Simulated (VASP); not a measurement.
Level of theory: LDA (Ceperley-Alder, Perdew-Zunger), VASP's LDA PAW potentials (set 64) (plane waves; VASP).

VASP input:

INCAR:
```
ALGO=Normal
EDIFF=1E-6
EDIFFG=-0.02
ENCUT=620
IBRION=2
ISIF=3
ISMEAR=0
LASPH=.True.
LCHARG=.False.
LREAL=.False.
LWAVE=.False.
NELM=100
NSW=40
PREC=Accurate
PSTRESS=100
SIGMA=0.05
SYSTEM=AlN
```

**POSCAR**
```
AlN
1
    0.0000000000     2.1417037407     2.1417037407
    2.1417037407     0.0000000000     2.1417037407
    2.1417037407     2.1417037407     0.0000000000
Al N
1 1
Direct
  0.0000000000   0.0000000000   0.0000000000
  0.2500000000   0.2500000000   0.2500000000
```

File KPOINTS:
```
Automatic mesh
0
Gamma
11 11 11
0 0 0
```

POTCAR, in this order: Al N (LDA.64 set). Program: vasp_std.

**Question.** Predict the energy per atom (σ→0), without the PV term.

**Answer.** 
The energy per atom (σ→0) is -8.175 eV/atom.

File OSZICAR:
```
...
DAV:   5    -0.190117485290E+02   -0.15556E-05   -0.15556E-05  1016   0.326E-02    0.897E+00
DAV:   6    -0.164305388429E+02    0.25812E+01   -0.14397E+01   896   0.245E+01    0.309E+00
DAV:   7    -0.163778262259E+02    0.52713E-01   -0.87672E-02  1000   0.312E+00    0.196E+00
DAV:   8    -0.163492555704E+02    0.28571E-01   -0.23845E-02  1128   0.179E+00    0.273E-01
DAV:   9    -0.163492475947E+02    0.79758E-05   -0.29533E-04  1240   0.160E-01    0.168E-01
DAV:  10    -0.163492735450E+02   -0.25950E-04   -0.20666E-05  1048   0.398E-02    0.456E-02
DAV:  11    -0.163492733047E+02    0.24030E-06   -0.34988E-06  1008   0.111E-02
   1 F= -.15122971E+02 E0= -.15122971E+02  d E =-.151230E+02
```

The compound is AlN in the zinc blende structure, a metastable form; wurtzite is the usual one. It was relaxed first under an external pressure of 10 GPa. With PSTRESS set, F and E0 on the last line of OSZICAR include the PV term, so they give the enthalpy of the cell, not its energy.
